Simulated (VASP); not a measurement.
A convergence study with VASP on WS₂ (atoms displaced from the space group 194 structure): a few settings are varied, all else stays as given below, so the limit is that of these other settings. The cell's lengths are 1 % over those of the tabulated start and one atom is moved, so it is off equilibrium.

```yaml
crystal:
  lattice:
    - [1.59075, -2.75526, 0.00000]
    - [1.59075, 2.75526, 0.00000]
    - [0.00000, 0.00000, 12.44320]
  atoms:
    - { symbol: W, position: [0.33333, 0.66667, 0.25000] }
    - { symbol: W, position: [0.66667, 0.33333, 0.75000] }
    - { symbol: S, position: [0.33333, 0.66667, 0.87800] }
    - { symbol: S, position: [0.66667, 0.33333, 0.37800] }
    - { symbol: S, position: [0.66667, 0.33333, 0.12200] }
    - { symbol: S, position: [0.35238, 0.68571, 0.62200] }
```

The numbers are results of PBE GGA, VASP's PBE PAW potentials (set 64) (plane waves; VASP), not measurements. The last row used: 550 eV cut-off, 7×7×2 Γ-centred mesh, Gaussian smearing of 0.050 eV, potentials W_sv S.

```csv
setting,E (eV/atom),pressure (GPa),largest force (eV/Å),electronic steps
"ALGO = Normal, EDIFF = 1E-2",-7.8731,1.60,0.759,9
"ALGO = Normal, EDIFF = 1E-3",-7.8727,-0.55,0.734,11
"ALGO = Normal, EDIFF = 1E-4",-7.8727,-0.67,0.734,12
"ALGO = Normal, EDIFF = 1E-5",-7.8727,-0.79,0.731,14
"ALGO = Normal, EDIFF = 1E-6",-7.8727,-0.78,0.732,15
"ALGO = Normal, EDIFF = 1E-7",-7.8727,-0.78,0.732,17
"ALGO = Normal, EDIFF = 1E-8",-7.8727,-0.78,0.732,18
"ALGO = Normal, EDIFF = 1E-9",-7.8727,-0.78,0.732,23
"ALGO = Fast, EDIFF = 1E-2",-7.8726,-1.35,0.715,10
"ALGO = Fast, EDIFF = 1E-3",-7.8727,-0.80,0.747,12
"ALGO = Fast, EDIFF = 1E-4",-7.8727,-0.70,0.732,13
"ALGO = Fast, EDIFF = 1E-5",-7.8727,-0.76,0.730,15
"ALGO = Fast, EDIFF = 1E-6",-7.8727,-0.78,0.732,16
"ALGO = Fast, EDIFF = 1E-7",-7.8727,-0.78,0.732,18
"ALGO = Fast, EDIFF = 1E-8",-7.8727,-0.78,0.732,21
"ALGO = Fast, EDIFF = 1E-9",-7.8727,-0.78,0.732,27
"ALGO = All, EDIFF = 1E-3",-7.8727,-0.75,0.743,17
"ALGO = All, EDIFF = 1E-4",-7.8727,-0.77,0.751,20
"ALGO = All, EDIFF = 1E-5",-7.8727,-0.78,0.734,23
"ALGO = All, EDIFF = 1E-6",-7.8727,-0.77,0.732,26
"ALGO = All, EDIFF = 1E-7",-7.8727,-0.78,0.731,29
"ALGO = All, EDIFF = 1E-8",-7.8727,-0.78,0.732,34
"ALGO = All, EDIFF = 1E-9",-7.8727,-0.78,0.732,41
```

Left out are rungs that failed or repeat a setting and relaxations that didn't move; long series are thinned to 24 rows.

The compound is WS2 in the 2H layered structure. The cell was not relaxed at this level, it is distorted from the ideal structure.
